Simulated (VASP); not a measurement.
# In3TeCl (Pm-3m) in VASP: further runs

Runs on In3TeCl. Level: PBE. Tasks: single point.

Everything below comes from runs of VASP 6.6.1. Logs are shortened: lines on timing, memory, paths and dates and some standing lists are left out, and cuts for length are marked.

### 1 The structure

It takes space group Pm-3m (No. 221, cubic). Conventional cell: a = 6.020 Å, b = 6.020 Å, c = 6.020 Å, α = 90.00°, β = 90.00°, γ = 90.00°. Around Cl (site symmetry m-3m) lie 12 In at 4.26 Å. Te (site symmetry m-3m) has 6 In at 3.01 Å as nearest neighbours. In (site symmetry 4/mmm) has 2 Te at 3.01 Å as nearest neighbours.

The cell comes from a database or a generator and needn't be the stable form of this composition.

### 2 Single point, PBE

File INCAR:

```
SYSTEM = In3TeCl
ALGO = Fast
EDIFF = 1E-6
ENCUT = 520
GGA = PE
ISIF = 2
ISMEAR = 0
LASPH = .TRUE.
LCHARG = .TRUE.
LELF = .TRUE.
LREAL = .FALSE.
LVHAR = .TRUE.
LWAVE = .FALSE.
NBANDS = 34
NELM = 100
PREC = Accurate
SIGMA = 0.05
```

File KPOINTS:

```
k-points
0
G
  4 4 4
  0 0 0
```

File POSCAR:

```
In3TeCl
1.0
    6.0200000000      0.0000000000      0.0000000000
    0.0000000000      6.0200000000      0.0000000000
    0.0000000000      0.0000000000      6.0200000000
Cl Te In
1 1 3
Direct
    0.0000000000      0.0000000000      0.0000000000
    0.5000000000      0.5000000000      0.5000000000
    0.5000000000      0.5000000000      0.0000000000
    0.5000000000      0.0000000000      0.5000000000
    0.0000000000      0.5000000000      0.5000000000
```

Potentials or basis: VASP PAW PBE potentials, release 64 (Cl, Te, In_d).

Launch:

```bash
cat potpaw_PBE.64/Cl/POTCAR potpaw_PBE.64/Te/POTCAR potpaw_PBE.64/In_d/POTCAR > POTCAR
mpirun -np 1 vasp_std > vasp.out
```

OUTCAR:

```text
SYSTEM = In3TeCl
   EDIFF = 1E-6
   ENCUT = 520
   GGA = PE
   ISIF = 2
   ISMEAR = 0
   LASPH = .TRUE.
   LREAL = .FALSE.
   NELM = 100
   PREC = Accurate

 ion  position               nearest neighbor table
   1  0.000  0.000  0.000-
   2  0.500  0.500  0.500-   3 3.01   4 3.01   5 3.01   3 3.01   4 3.01   5 3.01
   3  0.500  0.500  0.000-   2 3.01   2 3.01
   4  0.500  0.000  0.500-   2 3.01   2 3.01
   5  0.000  0.500  0.500-   2 3.01   2 3.01

  LATTYP: Found a simple cubic cell.
 ALAT       =     6.0200000000

  Lattice vectors:

 A1 = (   6.0200000000,   0.0000000000,   0.0000000000)
 A2 = (   0.0000000000,   6.0200000000,   0.0000000000)
 A3 = (   0.0000000000,   0.0000000000,   6.0200000000)

Analysis of symmetry for initial positions (statically):
=====================================================================
 Subroutine PRICEL returns:
 Original cell was already a primitive cell.

 Routine SETGRP: Setting up the symmetry group for a
 simple cubic supercell.

 Subroutine GETGRP returns: Found 48 space group operations
 (whereof 48 operations were pure point group operations)
 out of a pool of 48 trial point group operations.

The static configuration has the point symmetry O_h .

Analysis of symmetry for dynamics (positions and initial velocities):
=====================================================================
 Subroutine PRICEL returns:
 Original cell was already a primitive cell.

 Routine SETGRP: Setting up the symmetry group for a
 simple cubic supercell.

 Subroutine GETGRP returns: Found 48 space group operations
 (whereof 48 operations were pure point group operations)
 out of a pool of 48 trial point group operations.

The dynamic configuration has the point symmetry O_h .

 Subroutine INISYM returns: Found 48 space group operations
 (whereof 48 operations are pure point group operations),
 and found     1 'primitive' translations

----------------------------------------------------------------------------------------

                                     Primitive cell

  volume of cell :     218.1672

  direct lattice vectors                    reciprocal lattice vectors
     6.020000000  0.000000000  0.000000000     0.166112957  0.000000000  0.000000000
     0.000000000  6.020000000  0.000000000     0.000000000  0.166112957  0.000000000
     0.000000000  0.000000000  6.020000000     0.000000000  0.000000000  0.166112957

  length of vectors
     6.020000000  6.020000000  6.020000000     0.166112957  0.166112957  0.166112957

  position of ions in fractional coordinates (direct lattice)
     0.000000000  0.000000000  0.000000000
     0.500000000  0.500000000  0.500000000
     0.500000000  0.500000000  0.000000000
     0.500000000  0.000000000  0.500000000
     0.000000000  0.500000000  0.500000000

  ion indices of the primitive-cell ions
   primitive index   ion index
                 1           1
                 2           2
                 3           3
                 4           4
                 5           5

----------------------------------------------------------------------------------------

 KPOINTS: k-points

Automatic generation of k-mesh.
 Grid dimensions read from file:
 generate k-points for:    4    4    4

 Generating k-lattice:

  Cartesian coordinates                     Fractional coordinates (reciprocal lattice)
     0.041528239  0.000000000  0.000000000     0.250000000  0.000000000  0.000000000
     0.000000000  0.041528239  0.000000000     0.000000000  0.250000000  0.000000000
     0.000000000  0.000000000  0.041528239     0.000000000  0.000000000  0.250000000

  Length of vectors
     0.041528239  0.041528239  0.041528239

  Shift w.r.t. Gamma in fractional coordinates (k-lattice)
     0.000000000  0.000000000  0.000000000

 Subroutine IBZKPT returns following result:
 ===========================================

 Found     10 irreducible k-points:

 Following reciprocal coordinates:
            Coordinates               Weight
  0.000000  0.000000  0.000000      1.000000
  0.250000  0.000000  0.000000      6.000000
  0.500000  0.000000  0.000000      3.000000
  0.250000  0.250000  0.000000     12.000000
  0.500000  0.250000  0.000000     12.000000
  0.500000  0.500000  0.000000      3.000000
  0.250000  0.250000  0.250000      8.000000
  0.500000  0.250000  0.250000     12.000000
  0.500000  0.500000  0.250000      6.000000
  0.500000  0.500000  0.500000      1.000000
   k-points           NKPTS =     10   k-points in BZ     NKDIM =     10   number of bands    NBANDS=     34
   number of dos      NEDOS =    301   number of ions     NIONS =      5
   total plane-waves  NPLWV = 110592
   dimension x,y,z NGX =    48 NGY =   48 NGZ =   48
   dimension x,y,z NGXF=    96 NGYF=   96 NGZF=   96
   ions per type =               1   1   3
   NGX,Y,Z   is equivalent  to a cutoff of  13.26, 13.26, 13.26 a.u.
   NGXF,Y,Z  is equivalent  to a cutoff of  26.51, 26.51, 26.51 a.u.
 SYSTEM =  In3TeCl
   PREC   = accura    normal or accurate (medium, high low for compatibility)
   ISTART =      0    job   : 0-new  1-cont  2-samecut
   ICHARG =      2    charge: 1-file 2-atom 10-const
   ISPIN  =      1    spin polarized calculation?
   LNONCOLLINEAR =      F non collinear calculations
   LSORBIT =      F    spin-orbit coupling
   LASPH  =      T    aspherical Exc in radial PAW
   ENCUT  =  520.0 eV  38.22 Ry    6.18 a.u.  11.19 11.19 11.19*2*pi/ulx,y,z
   NELM   =    100;   NELMIN=  2; NELMDL= -5     # of ELM steps
   EDIFF  = 0.1E-05   stopping-criterion for ELM
   LREAL  =      F    real-space projection
   EDIFFG = 0.1E-04   stopping-criterion for IOM
   NSW    =      0    number of steps for IOM
   IBRION =     -1    ionic relax: 0-MD 1-quasi-New 2-CG
   NFREE  =      0    steps in history (QN), initial steepest desc. (CG)
   ISIF   =      2    stress and relaxation
   ISYM   =      2    0-nonsym 1-usesym 2-fastsym
   POTIM  = 0.5000    time-step for ionic-motion
   TEBEG  =    0.0;   TEEND  =   0.0 temperature during run
   PSTRESS=    0.0 pullay stress
   NELECT =      52.0000    total number of electrons
   NUPDOWN=      -1.0000    fix difference up-down
   EMIN   =  10.00;   EMAX   =-10.00  energy-range for DOS
   EFERMI =   0.00;   METHOD = LEGACY
   ISMEAR =     0;   SIGMA  =   0.05  broadening in eV -4-tet -1-fermi 0-gaus
   EFERMI_NEDOS =   21; number of points for ismear=-14 and -15
   IALGO  =     68    algorithm
   IMIX   =      4    mixing-type and parameters
     AMIX     =   0.40;   BMIX     =  1.00
     AMIX_MAG =   1.60;   BMIX_MAG =  1.00
  volume/ion in A,a.u.               =      43.63       294.45
  Fermi-wavevector in a.u.,A,eV,Ry     =   1.015031  1.918131 14.017928  1.030289
  Thomas-Fermi vector in A             =   2.148294
   LORBIT       =      0    0 simple, 1 ext, 2 COOP (PROOUT), +10 PAW based schemes
   GGA     = PE    functional components
   LHFCALC =     F    Hartree Fock is set to
   AEXX    =    0.0000 exact exchange contribution
   IVDW    =     0    specifies the selected vdW correction
   LEPSILON=     F    determine dielectric tensor
   LRPA    =     F    only Hartree local field effects (RPA)
 non-spin polarized calculation
 RMM-DIIS sequential band-by-band and
 Gauss-broadening in eV      SIGMA  =   0.05
  energy-cutoff  :      520.00
  volume of cell :      218.17
 maximum number of plane-waves:      5910
 NGX is ok and might be reduce to    48
   NGX = 23   NGY = 23   NGZ = 23

 number of electron      52.0000042 magnetization

 Free energy of the ion-electron system (eV)
  ---------------------------------------------------
  ext. energy  EPLUGINS =         0.00000000
  ---------------------------------------------------
  free energy    TOTEN  =       -12.00200876 eV

  energy without entropy =      -11.98969299  energy(sigma->0) =      -11.99585087

 E-fermi :   2.7410     XC(G=0):  -7.4438

 val. band max:        2.7328132304   @ k =   0.5000   0.2500   0.0000
 cond. band min:       2.7587718392   @ k =   0.5000   0.5000   0.2500
 fundamental gap:      0.0259586088
 Fermi energy:         2.7410184877

 k-point     1 :       0.0000    0.0000    0.0000
  band No.  band energies     occupation
      1     -12.5908      2.00000
      2     -12.3664      2.00000
      3     -12.3664      2.00000
      4     -12.3593      2.00000
      5     -12.3593      2.00000
      6     -12.3593      2.00000
[... 26 lines left out ...]
     33       7.1669      0.00000
     34       7.1670      0.00000

 k-point     2 :       0.2500    0.0000    0.0000
  band No.  band energies     occupation
      1     -12.5552      2.00000
      2     -12.3662      2.00000
      3     -12.3629      2.00000
      4     -12.3574      2.00000
      5     -12.3544      2.00000
      6     -12.3544      2.00000
[... 26 lines left out ...]
     33       7.2419      0.00000
     34       7.2868      0.00000

 k-point     3 :       0.5000    0.0000    0.0000
  band No.  band energies     occupation
      1     -12.5112      2.00000
      2     -12.3760      2.00000
      3     -12.3658      2.00000
      4     -12.3573      2.00000
      5     -12.3543      2.00000
      6     -12.3509      2.00000
[... 26 lines left out ...]
     33       4.7487      0.00000
     34       7.4387      0.00000
[... 186 lines left out ...]
 k-point     9 :       0.5000    0.5000    0.2500
  band No.  band energies     occupation
      1     -12.4063      2.00000
      2     -12.3850      2.00000
      3     -12.3850      2.00000
      4     -12.3620      2.00000
      5     -12.3620      2.00000
      6     -12.3602      2.00000
[... 26 lines left out ...]
     33       5.7519      0.00000
     34       6.7027      0.00000

 k-point    10 :       0.5000    0.5000    0.5000
  band No.  band energies     occupation
      1     -12.3880      2.00000
      2     -12.3880      2.00000
      3     -12.3880      2.00000
      4     -12.3634      2.00000
      5     -12.3634      2.00000
      6     -12.3634      2.00000
[... 26 lines left out ...]
     33       6.7444      0.00000
     34       7.3109      0.00000

------------------------ aborting loop because EDIFF is reached ----------------------------------------

  FORCE on cell =-STRESS in cart. coord.  units (eV):
  Direction    XX          YY          ZZ          XY          YZ          ZX
  --------------------------------------------------------------------------------------
  -------------------------------------------------------------------------------------
  Total        0.8401112      0.8401112      0.8401112     -0.0000000      0.0000000     -0.0000000
  in kB        6.1696121      6.1696121      6.1696121     -0.0000000      0.0000000     -0.0000000
  external PRESSURE =       6.1696121 kB  Pullay stress =       0.0000000 kB

 VOLUME and BASIS-vectors are now :
 -----------------------------------------------------------------------------
  energy-cutoff  :      520.00
  volume of cell :      218.17
      direct lattice vectors                 reciprocal lattice vectors
     6.020000000  0.000000000  0.000000000     0.166112957  0.000000000  0.000000000
     0.000000000  6.020000000  0.000000000     0.000000000  0.166112957  0.000000000
     0.000000000  0.000000000  6.020000000     0.000000000  0.000000000  0.166112957

 POSITION                                       TOTAL-FORCE (eV/Angst)
 -----------------------------------------------------------------------------------
      0.00000      0.00000      0.00000         0.000000      0.000000      0.000000
      3.01000      3.01000      3.01000         0.000000      0.000000      0.000000
      3.01000      3.01000      0.00000         0.000000      0.000000      0.000000
      3.01000      0.00000      3.01000         0.000000      0.000000      0.000000
      0.00000      3.01000      3.01000         0.000000      0.000000      0.000000
 -----------------------------------------------------------------------------------
    total drift:                                0.000000      0.000000     -0.000000

  FREE ENERGIE OF THE ION-ELECTRON SYSTEM (eV)
  ---------------------------------------------------
  free  energy   TOTEN  =       -12.0020087598 eV

  energy  without entropy=      -11.9896929869  energy(sigma->0) =      -11.99585087
```

Wall time 64 s (1 thread of Intel Xeon Platinum 8488C (Sapphire Rapids), shared host); peak memory 0.36 GiB.

Results:

- Free energy: -12.0020 eV
- Pressure: 0.6 GPa
- Band gap on the k mesh: none (metal or under the smearing width)

### 3 Single point, PBE

This run uses another cell than the first one, of 44.44 Å³/atom, 1.018 times its volume.

File INCAR:

```
ALGO = Fast ; EDIFF = 1E-6
ENCUT = 520 ; GGA = PE
ISIF = 2 ; ISMEAR = 0
LASPH = T ; LCHARG = F
LREAL = F ; LWAVE = F
NBANDS = 34 ; NELM = 100
PREC = Accurate ; SIGMA = 0.05
```

File KPOINTS:

```
k-points
0
Gamma
  4 4 4
```

POSCAR, as its differences from that of step 2:

```diff
@@ -2,5 +2,5 @@
 1.0
-    6.0200000000      0.0000000000      0.0000000000
-    0.0000000000      6.0200000000      0.0000000000
-    0.0000000000      0.0000000000      6.0200000000
+    6.0567251912      0.0000000000      0.0000000000
+    0.0000000000      6.0567251912      0.0000000000
+    0.0000000000      0.0000000000      6.0567251912
 Cl Te In
```

Potentials or basis: VASP PAW PBE potentials, release 64 (Cl, Te, In_d).

Launch:

```bash
cat potpaw_PBE.64/Cl/POTCAR potpaw_PBE.64/Te/POTCAR potpaw_PBE.64/In_d/POTCAR > POTCAR
mpirun -np 1 vasp_std > vasp.out
```

Run time: 62 s. Hardware: 1 thread of Intel Xeon Platinum 8488C (Sapphire Rapids), shared host; peak memory 0.36 GiB.

Results (log left out):

* Free energy: -12.0202 eV
* Pressure: 0.7 GPa
* Band gap on the k mesh: none (metal or under the smearing width)

Levels at points of the mesh, in eV from the Fermi level:
```tsv
k point	band 22	band 23	band 24	band 25	band 26	band 27	band 28	band 29	band 30	band 31
(0.00, 0.00, 0.00)	-4.26	-4.26	-2.24	-2.24	-2.24	2.18	2.18	2.18	2.18	2.18
(0.50, 0.00, 0.00)	-4.16	-2.28	-2.28	-2.02	-0.07	1.23	1.23	1.28	1.42	2.00
(0.50, 0.50, 0.00)	-2.28	-2.28	-2.22	-0.60	0.04	0.04	1.03	1.03	1.80	1.80
(0.50, 0.50, 0.50)	-2.54	-2.54	0.06	0.06	0.06	0.09	0.09	0.09	2.03	2.03
```

The run has no spin-orbit coupling, so splittings on Te are missing.
